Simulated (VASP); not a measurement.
Method: modified Becke-Johnson potential (mBJ), VASP's LDA PAW potentials (set 64) (plane waves; VASP).

Input for VASP

**KPOINTS**
```
kpoints
0
Gamma
  8 8 6
```

**KPOINTS_OPT**
```
k-points along high-symmetry lines
15
Line-mode
Reciprocal
  0.000000   0.000000   0.000000 ! GAMMA
  0.500000   0.500000   0.000000 ! S

  0.000000   0.000000   0.000000 ! GAMMA
  0.000000   0.000000   0.500000 ! Z

  0.000000   0.000000   0.000000 ! GAMMA
  0.500000   0.000000   0.000000 ! X

  0.000000   0.000000   0.000000 ! GAMMA
  0.000000   0.500000   0.000000 ! Y

  0.000000   0.000000   0.000000 ! GAMMA
  0.500000   0.000000   0.500000 ! U

  0.000000   0.000000   0.000000 ! GAMMA
  0.000000   0.500000   0.500000 ! T

  0.500000   0.500000   0.000000 ! S
  0.500000   0.500000   0.500000 ! R

  0.000000   0.000000   0.500000 ! Z
  0.500000   0.500000   0.500000 ! R
```

POSCAR:
```
Ge
1.0
  4.0180249572   0.0000000000   0.0000000000
  0.0000000000   4.0180249572   0.0000000000
  0.0000000000   0.0000000000   5.5738822316
Ge
4
Direct
  0.0000000000   0.0000000000   0.0000000000
  0.5000000000   0.0000000000   0.2500000000
  0.5000000000   0.5000000000   0.5000000000
  0.0000000000   0.5000000000   0.7500000000
```

**INCAR**
```
! general
SYSTEM  = Ge
PREC    = Accurate
ENCUT   = 400
LREAL   = .FALSE.
LASPH   = .TRUE.

! electronic loop
EDIFF   = 1E-6
NELM    = 200
ALGO    = Normal
LMAXMIX = 4
LMIXTAU = .TRUE.

! smearing
ISMEAR  = 0
SIGMA   = 0.05

! functional
METAGGA = MBJ

! ions
ISIF    = 0

! output
LWAVE   = .FALSE.
LCHARG  = .FALSE.
LORBIT  = 11
```

POTCAR, in this order: Ge_d (LDA.64 set). Program: vasp_std. Read from the step before: WAVECAR.

The resulting files:

OUTCAR:
```
 ion  position               nearest neighbor table
   1  0.000  0.000  0.000-   2 2.44   4 2.44   4 2.44   2 2.44
   2  0.500  0.000  0.250-   1 2.44   3 2.44   3 2.44   1 2.44
   3  0.500  0.500  0.500-   2 2.44   4 2.44   2 2.44   4 2.44
   4  0.000  0.500  0.750-   1 2.44   3 2.44   1 2.44   3 2.44
  LATTYP: Found a simple tetragonal cell.
 ALAT       =     4.0180249572
 C/A-ratio  =     1.3872194153
 Subroutine PRICEL returns following result:
  LATTYP: Found a body centered tetragonal cell.
 ALAT       =     4.0180249572
 C/A-ratio  =     1.3872194153
 Subroutine GETGRP returns: Found 16 space group operations
The static configuration has the point symmetry D_2d.
 The point group associated with its full space group is D_4h.
The dynamic configuration has the point symmetry D_2d.
 Subroutine INISYM returns: Found 16 space group operations
 Subroutine IBZKPT returns following result:
 Found     60 irreducible k-points:

 Following reciprocal coordinates:
            Coordinates               Weight
  0.000000  0.000000  0.000000      1.000000
  0.125000  0.000000  0.000000      4.000000
  0.250000  0.000000  0.000000      4.000000
  0.375000  0.000000  0.000000      4.000000
  0.500000  0.000000  0.000000      2.000000
  0.125000  0.125000  0.000000      4.000000
  0.250000  0.125000  0.000000      8.000000
  0.375000  0.125000  0.000000      8.000000
  0.500000  0.125000  0.000000      4.000000
  0.250000  0.250000  0.000000      4.000000
  0.375000  0.250000  0.000000      8.000000
  0.500000  0.250000  0.000000      4.000000
  0.375000  0.375000  0.000000      4.000000
  0.500000  0.375000  0.000000      4.000000
  0.500000  0.500000  0.000000      1.000000
  0.000000  0.000000  0.166667      2.000000
  0.125000  0.000000  0.166667      8.000000
  0.250000  0.000000  0.166667      8.000000
...
```

OSZICAR:
```
       N       E                     dE             d eps       ncg     rms          rms(c)
DAV:   1    -0.961245332465E+02   -0.96125E+02   -0.66483E+00  4972   0.334E+01    0.249E+00
DAV:   2    -0.962755422305E+02   -0.15101E+00   -0.30121E+00  3985   0.110E+01    0.205E+00
DAV:   3    -0.954070775693E+02    0.86846E+00   -0.25447E-01  4564   0.411E+00    0.132E+00
DAV:   4    -0.942469034582E+02    0.11602E+01   -0.28742E-01  4059   0.307E+00    0.391E-01
DAV:   5    -0.939771475273E+02    0.26976E+00   -0.24959E-01  4035   0.316E+00    0.211E-01
DAV:   6    -0.938039995072E+02    0.17315E+00   -0.72648E-02  3966   0.120E+00    0.751E-02
DAV:   7    -0.937268375286E+02    0.77162E-01   -0.36649E-03  5211   0.318E-01    0.338E-02
DAV:   8    -0.937030505176E+02    0.23787E-01   -0.24708E-03  4602   0.171E-01    0.182E-02
DAV:   9    -0.937150216301E+02   -0.11971E-01   -0.22814E-04  5024   0.191E-01    0.110E-02
DAV:  10    -0.937018454517E+02    0.13176E-01   -0.18667E-04  4119   0.574E-02    0.778E-03
DAV:  11    -0.937115586445E+02   -0.97132E-02   -0.32932E-05  3154   0.259E-02    0.268E-03
DAV:  12    -0.937108632120E+02    0.69543E-03   -0.10955E-06  2973   0.111E-02    0.188E-03
DAV:  13    -0.937110344413E+02   -0.17123E-03   -0.18675E-06  2943   0.693E-03    0.965E-04
DAV:  14    -0.937121446552E+02   -0.11102E-02   -0.40528E-07  2442   0.458E-03    0.747E-04
DAV:  15    -0.937123588888E+02   -0.21423E-03   -0.10878E-07  2063   0.260E-03    0.668E-04
DAV:  16    -0.937126573761E+02   -0.29849E-03   -0.28211E-08  2042   0.116E-03    0.476E-04
DAV:  17    -0.937129879974E+02   -0.33062E-03   -0.13589E-08  2030   0.116E-03    0.221E-04
DAV:  18    -0.937132486783E+02   -0.26068E-03   -0.61447E-09  2013   0.653E-04    0.528E-05
DAV:  19    -0.937133026869E+02   -0.54009E-04   -0.62057E-09  1990   0.567E-04    0.447E-05
DAV:  20    -0.937133096369E+02   -0.69501E-05   -0.21006E-09  1988   0.364E-04    0.455E-05
DAV:  21    -0.937133322718E+02   -0.22635E-04   -0.10674E-09  1989   0.280E-04    0.362E-05
DAV:  22    -0.937133450142E+02   -0.12742E-04   -0.40218E-10  1989   0.160E-04    0.337E-05
DAV:  23    -0.937133700048E+02   -0.24991E-04   -0.21253E-10  1989   0.109E-04    0.198E-05
DAV:  24    -0.937133919574E+02   -0.21953E-04   -0.98018E-11  1988   0.724E-05    0.845E-06
DAV:  25    -0.937133940871E+02   -0.21297E-05   -0.74167E-11  1989   0.478E-05    0.705E-06
DAV:  26    -0.937134034031E+02   -0.93160E-05   -0.11917E-11  1989   0.349E-05    0.318E-06
DAV:  27    -0.937133999705E+02    0.34326E-05   -0.97685E-12  1989   0.178E-05    0.198E-06
DAV:  28    -0.937134009868E+02   -0.10163E-05   -0.18223E-12  1987   0.130E-05    0.864E-07
DAV:  29    -0.937134010703E+02   -0.83419E-07    0.55661E-13  1986   0.595E-06
   1 F= -.93713401E+02 E0= -.93713401E+02  d E =-.908330E-20
       N       E                     dE             ncg
       N       E                     dE             ncg
```

**OUTCAR**
```
------------------------ aborting loop because EDIFF is reached ----------------------------------------
  volume of cell :       89.99
      direct lattice vectors                 reciprocal lattice vectors
     4.018024957  0.000000000  0.000000000     0.248878494  0.000000000  0.000000000
     0.000000000  4.018024957  0.000000000     0.000000000  0.248878494  0.000000000
     0.000000000  0.000000000  5.573882232     0.000000000  0.000000000  0.179408168
 POSITION                                       TOTAL-FORCE (eV/Angst)
 -----------------------------------------------------------------------------------
      0.00000      0.00000      0.00000         0.000000     -0.000000     -0.000000
      2.00901      0.00000      1.39347         0.000000      0.000000     -0.000000
      2.00901      2.00901      2.78694        -0.000000     -0.000000      0.000000
      0.00000      2.00901      4.18041        -0.000000     -0.000000      0.000000
 -----------------------------------------------------------------------------------
    total drift:                                0.000000      0.000000      0.000000
  FREE ENERGIE OF THE ION-ELECTRON SYSTEM (eV)
  ---------------------------------------------------
  free  energy   TOTEN  =       -93.7134010703 eV

  energy  without entropy=      -93.7134010703  energy(sigma->0) =      -93.71340107

     CMBJ =    1.0000

     CMBJA=   -0.0120

     CMBJB=    1.0230

     CMBJE=    0.5000

    CMBJ =    1.2166

 total charge

# of ion       s       p       d       tot
------------------------------------------
    1        1.006   1.267  10.021  12.294
    2        1.006   1.267  10.021  12.294
    3        1.006   1.267  10.021  12.294
    4        1.006   1.267  10.021  12.294
--------------------------------------------------
tot          4.025   5.068  40.085  49.177
```
(Selected blocks of OUTCAR.)

**OUTCAR**
```
 val. band max:        5.2325775866   @ k =   0.0000   0.0000   0.0000

 cond. band min:       5.8811230652   @ k =   0.5000   0.0000   0.5000


 Fermi energy:         5.5351877416

 k-point     1 :       0.0000    0.0000    0.0000
  band No.  band energies     occupation
      1     -20.2042      2.00000
      2     -20.2042      2.00000
      3     -20.1783      2.00000
      4     -20.1732      2.00000
      5     -20.1732      2.00000
      6     -20.1076      2.00000
      7     -20.1074      2.00000
      8     -20.1059      2.00000
      9     -20.1059      2.00000
     10     -19.9957      2.00000
     11     -19.9957      2.00000
     12     -19.9582      2.00000
     13     -19.9582      2.00000
     14     -19.9302      2.00000
     15     -19.9302      2.00000
     16     -19.9225      2.00000
     17     -19.8960      2.00000
     18     -19.8892      2.00000
     19     -19.8796      2.00000
     20     -19.8796      2.00000
     21      -7.5066      2.00000
     22      -3.5180      2.00000
     23      -3.5180      2.00000
     24       2.0297      2.00000
     25       2.0297      2.00000
     26       5.0711      2.00000
     27       5.0711      2.00000
     28       5.2326      2.00000
     29       5.9837      0.00000
     30       6.2609      0.00000
     31       6.2609      0.00000
     32       7.8981      0.00000
     33       7.9790      0.00000

 k-point     2 :       0.1250    0.0000    0.0000
  band No.  band energies     occupation
      1     -20.2116      2.00000
      2     -20.2044      2.00000
      3     -20.1813      2.00000
      4     -20.1780      2.00000
      5     -20.1725      2.00000
      6     -20.1058      2.00000
      7     -20.1020      2.00000
      8     -20.1000      2.00000
      9     -20.0880      2.00000
     10     -19.9989      2.00000
     11     -19.9945      2.00000
     12     -19.9763      2.00000
     13     -19.9583      2.00000
     14     -19.9362      2.00000
     15     -19.9356      2.00000
...
```

mBJ is a potential without an energy functional, so only the levels count.

The compound is Ge in the diamond structure. This bulk cell stands for a film held at an in-plane strain of +1 % and +1 % against the lattice constant relaxed in LDA, not the measured one. The k-points are those of the four-atom cell, whose zone is folded: its point (0.5, 0, 0.5) is an L point of the diamond structure.
